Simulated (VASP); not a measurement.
**VASP 6.6.1, PBEsol single-point calculation, Ca2Si (distorted antifluorite)**

INCAR

```
EDIFF = 1E-7
LCHARG = .TRUE.
SIGMA = 0.02
NSW = 0
LASPH = .TRUE.
NBANDS = 19
IBRION = -1
LELF = .TRUE.
PREC = Accurate
ISMEAR = -1
ISIF = 2
LREAL = .FALSE.
ENCUT = 520
NELM = 120
GGA = PS
LWAVE = .FALSE.
```

KPOINTS

```
KPOINTS created by Atomic Simulation Environment
0
Gamma
6 6 6
0 0 0
```

POSCAR

```
Si Ca
 1.0000000000000000
     0.0199000000000000    3.5691999999999999    3.6583000000000001
     3.5362000000000000    0.1218000000000000    3.5565000000000002
     3.6219000000000001    3.5529999999999999    0.0361000000000000
 Si  Ca
   1   2
Cartesian
  3.5538072400000003  3.4192954000000002  0.2292628900000000
  1.7026264900000001  1.7015165399999999  1.9563669900000000
  5.5402190200000003  5.3595086400000005  5.4237477900000011
```

VASP ran with the recommended PBE PAW datasets (24 valence electrons in the cell).

Command

```
mpirun -np 1 vasp_std
```

OSZICAR

```
N       E                     dE             d eps       ncg     rms          rms(c)
DAV:   1     0.191402906662E+03    0.19140E+03   -0.11671E+04  4256   0.113E+03
DAV:   2    -0.199693918629E+00   -0.19160E+03   -0.18865E+03  4490   0.328E+02
DAV:   3    -0.114110017195E+02   -0.11211E+02   -0.11131E+02  8189   0.602E+01
DAV:   4    -0.118906188898E+02   -0.47962E+00   -0.47905E+00  5911   0.125E+01
DAV:   5    -0.119183058926E+02   -0.27687E-01   -0.27682E-01  6913   0.200E+00    0.556E+00
DAV:   6    -0.112893296572E+02    0.62898E+00   -0.17069E+00  4993   0.367E+00    0.305E+00
DAV:   7    -0.112090988562E+02    0.80231E-01   -0.49083E-01  5812   0.252E+00    0.991E-01
DAV:   8    -0.112041437825E+02    0.49551E-02   -0.72723E-02  5219   0.143E+00    0.212E-01
DAV:   9    -0.112031194546E+02    0.10243E-02   -0.68347E-03  5594   0.376E-01    0.143E-01
DAV:  10    -0.112032195780E+02   -0.10012E-03   -0.11048E-03  6693   0.197E-01    0.356E-02
DAV:  11    -0.112032121209E+02    0.74571E-05   -0.79932E-05  5920   0.644E-02    0.213E-02
DAV:  12    -0.112032009393E+02    0.11182E-04   -0.74406E-05  6610   0.479E-02    0.253E-03
DAV:  13    -0.112032014948E+02   -0.55554E-06   -0.39725E-06  6960   0.107E-02    0.220E-03
DAV:  14    -0.112032012294E+02    0.26546E-06   -0.11535E-07  4240   0.267E-03    0.835E-04
DAV:  15    -0.112032012695E+02   -0.40139E-07   -0.31378E-08  2986   0.143E-03
   1 F= -.11203201E+02 E0= -.11203199E+02  d E =-.412891E-05
```

From OUTCAR

```
k-points           NKPTS =    112   k-points in BZ     NKDIM =    112   number of bands    NBANDS=     19

   NELECT =      24.0000    total number of electrons

   dimension x,y,z NGX =    40 NGY =   40 NGZ =   40
   dimension x,y,z NGXF=    80 NGYF=   80 NGZF=   80

  energy-cutoff  :      520.00
  volume of cell :       89.62
      direct lattice vectors                 reciprocal lattice vectors
     0.019900000  3.569200000  3.658300000    -0.140951575  0.142310482  0.135273314
     3.536200000  0.121800000  3.556500000     0.143598848 -0.147841133  0.143459245
     3.621900000  3.553000000  0.036100000     0.136671551  0.143561069 -0.140808007

 k-points in reciprocal lattice and weights: KPOINTS created by Atomic Simulation Env
   0.00000000  0.00000000  0.00000000       0.005
   0.16666667  0.00000000 -0.00000000       0.009
   0.33333333  0.00000000 -0.00000000       0.009
   0.50000000 -0.00000000 -0.00000000       0.005
  -0.00000000  0.16666667 -0.00000000       0.009
   0.16666667  0.16666667  0.00000000       0.009
   0.33333333  0.16666667 -0.00000000       0.009
   0.50000000  0.16666667  0.00000000       0.009
   ...

 E-fermi :   2.6483

 k-point     1 :       0.0000    0.0000    0.0000
  band No.  band energies     occupation
      1     -38.0238      2.00000
      2     -37.9609      2.00000
      3     -19.2118      2.00000
      4     -19.1899      2.00000
      5     -19.1635      2.00000
      6     -19.0375      2.00000
      7     -19.0116      2.00000
      8     -19.0095      2.00000
      9      -4.2663      2.00000
     10       1.7498      2.00000
     11       1.9063      2.00000
     12       2.0993      2.00000
     13       4.0147      0.00000
     14       4.1903      0.00000
     15       4.2423      0.00000
     16       6.7388      0.00000
     17       7.3005      0.00000
     18       7.4339      0.00000
     19       7.7381      0.00000

 k-point     2 :       0.1667    0.0000   -0.0000
  band No.  band energies     occupation
      1     -38.0207      2.00000
      2     -37.9639      2.00000
      3     -19.2055      2.00000
      4     -19.1836      2.00000
      5     -19.1576      2.00000
      6     -19.0467      2.00000
      7     -19.0229      2.00000
      8     -19.0170      2.00000
      9      -4.1037      2.00000
     10       1.2828      2.00000
     11       1.9661      2.00000
     12       2.1718      2.00000
     13       4.2553      0.00000
     14       4.3144      0.00000
     15       4.8335      0.00000
     16       6.3772      0.00000
     17       6.6251      0.00000
     18       6.8028      0.00000
     19       7.0726      0.00000

 k-point     3 :       0.3333    0.0000   -0.0000
  band No.  band energies     occupation
      1     -38.0133      2.00000
      2     -37.9710      2.00000
      3     -19.1931      2.00000
      4     -19.1649      2.00000
      5     -19.1417      2.00000
      6     -19.0719      2.00000
      7     -19.0508      2.00000
      8     -19.0298      2.00000
      9      -3.7353      2.00000
     10       0.6023      2.00000
     11       2.2028      2.00000
     12       2.3234      2.00000
     13       4.4525      0.00000
     14       4.6496      0.00000
     15       5.1462      0.00000
     16       5.7012      0.00000
     17       5.9359      0.00000
     18       6.2582      0.00000
     19       6.4550      0.00000

 k-point     4 :       0.5000   -0.0000   -0.0000
  band No.  band energies     occupation
      1     -38.0084      2.00000
      2     -37.9757      2.00000
      3     -19.1868      2.00000
      4     -19.1497      2.00000
      5     -19.1257      2.00000
      6     -19.0958      2.00000
      7     -19.0666      2.00000
      8     -19.0369      2.00000
      9      -3.5206      2.00000
     10       0.3096      2.00000
     11       2.3326      2.00000
     12       2.4082      1.99999
     13       4.5467      0.00000
     14       4.7969      0.00000
     15       5.1283      0.00000
     16       5.3342      0.00000
     17       5.6513      0.00000
     18       5.9011      0.00000
     19       6.1007      0.00000

 k-point     5 :      -0.0000    0.1667   -0.0000
  band No.  band energies     occupation
      1     -38.0202      2.00000
      2     -37.9643      2.00000
      3     -19.2070      2.00000
      4     -19.1833      2.00000
      5     -19.1599      2.00000
      6     -19.0478      2.00000
      7     -19.0202      2.00000
      8     -19.0166      2.00000
      9      -4.0950      2.00000
     10       1.4240      2.00000
     11       1.8615      2.00000
     12       2.0581      2.00000
     13       4.2162      0.00000
     14       4.2877      0.00000
     15       4.8705      0.00000
     16       6.3627      0.00000
     17       6.6761      0.00000
     18       6.8764      0.00000
     19       7.3901      0.00000

 k-point     6 :       0.1667    0.1667    0.0000
  band No.  band energies     occupation
      1     -38.0202      2.00000
      2     -37.9643      2.00000
      3     -19.2187      2.00000
      4     -19.1971      2.00000
      5     -19.1369      2.00000
      6     -19.0598      2.00000
      7     -19.0182      2.00000
      8     -19.0047      2.00000
      9      -4.0583      2.00000
     10       1.2218      2.00000
     11       2.0109      2.00000
     12       2.0824      2.00000
     13       4.0581      0.00000
     14       4.3587      0.00000
     15       5.1396      0.00000
     16       5.9908      0.00000
     17       6.5041      0.00000
     18       6.8679      0.00000
     19       7.3839      0.00000

 k-point     7 :       0.3333    0.1667   -0.0000
  band No.  band energies     occupation
      1     -38.0151      2.00000
      2     -37.9692      2.00000
      3     -19.2160      2.00000
      4     -19.1967      2.00000
      5     -19.1396      2.00000
      6     -19.0630      2.00000
      7     -19.0240      2.00000
      8     -19.0100      2.00000
      9      -3.7694      2.00000
     10       0.7672      2.00000
     11       2.0633      2.00000
     12       2.2149      2.00000
     13       3.9667      0.00000
     14       4.5801      0.00000
     15       5.1590      0.00000
     16       5.9516      0.00000
     17       6.1465      0.00000
     18       6.6930      0.00000
     19       6.7779      0.00000

 k-point     8 :       0.5000    0.1667    0.0000
  band No.  band energies     occupation
      1     -38.0086      2.00000
      2     -37.9753      2.00000
      3     -19.2028      2.00000
      4     -19.1851      2.00000
      5     -19.1553      2.00000
      6     -19.0663      2.00000
      7     -19.0368      2.00000
      8     -19.0160      2.00000
      9      -3.4841      2.00000
     10       0.5164      2.00000
     11       1.9113      2.00000
     12       2.3368      2.00000
     13       3.9638      0.00000
     14       4.7974      0.00000
     15       5.0992      0.00000
     16       5.5925      0.00000
     17       5.8813      0.00000
     18       6.1246      0.00000
     19       6.4538      0.00000

 k-point     9 :      -0.3333    0.1667    0.0000
  band No.  band energies     occupation
      1     -38.0087      2.00000
      2     -37.9753      2.00000
      3     -19.1936      2.00000
      4     -19.1827      2.00000
      5     -19.1385      2.00000
      6     -19.0945      2.00000
      7     -19.0463      2.00000
      8     -19.0061      2.00000
      9      -3.5325      2.00000
     10       0.5839      2.00000
     11       1.9045      2.00000
     12       2.3036      2.00000
     13       4.1283      0.00000
     14       4.7436      0.00000
     15       5.3188      0.00000
     16       5.4507      0.00000
     17       5.8275      0.00000
     18       6.2916      0.00000
     19       6.4211      0.00000

 k-point    10 :      -0.1667    0.1667    0.0000
  band No.  band energies     occupation
      1     -38.0151      2.00000
      2     -37.9691      2.00000
      3     -19.1929      2.00000
      4     -19.1795      2.00000
      5     -19.1551      2.00000
      6     -19.0756      2.00000
      7     -19.0387      2.00000
      8     -19.0061      2.00000
      9      -3.8524      2.00000
     10       0.9535      2.00000
     11       1.9655      2.00000
     12       2.1715      2.00000
     13       4.2732      0.00000
     14       4.4235      0.00000
     15       5.3679      0.00000
     16       5.9889      0.00000
     17       6.1090      0.00000
     18       6.5287      0.00000
     19       6.7590      0.00000

 ...

  Total        0.2402400      0.6263475     -0.3001784     -0.6379908     -0.0843282      0.2312451
  in kB        4.2949576     11.1977038     -5.3665243    -11.4058611     -1.5076015      4.1341495
  external PRESSURE =       3.3753790 kB  Pullay stress =       0.0000000 kB

 POSITION                                       TOTAL-FORCE (eV/Angst)
 -----------------------------------------------------------------------------------
      3.55381      3.41930      0.22926         0.295247     -0.030995     -0.438107
      1.70263      1.70152      1.95637         0.402204      0.052682     -0.208624
      5.54022      5.35951      5.42375        -0.697451     -0.021687      0.646731
 -----------------------------------------------------------------------------------
    total drift:                                0.000022      0.000000      0.000009

  FREE ENERGIE OF THE ION-ELECTRON SYSTEM (eV)
  ---------------------------------------------------
  free  energy   TOTEN  =       -11.2032012695 eV

  energy  without entropy=      -11.2031971406  energy(sigma->0) =      -11.20319921
```

```yaml
gap_between_bands_v_and_c_on_the_k_mesh: 0.30 eV
least_direct_gap_on_the_k_mesh: 0.33 eV
pressure: 0.3 GPa
largest_force: 0.95 eV/Å
```

Band v is the last that the valence electrons fill when counted band by band, and c is the next.

The run took about 4.7 min on one core of a shared host (Intel Xeon Platinum 8488C) and held 0.36 GiB at most.
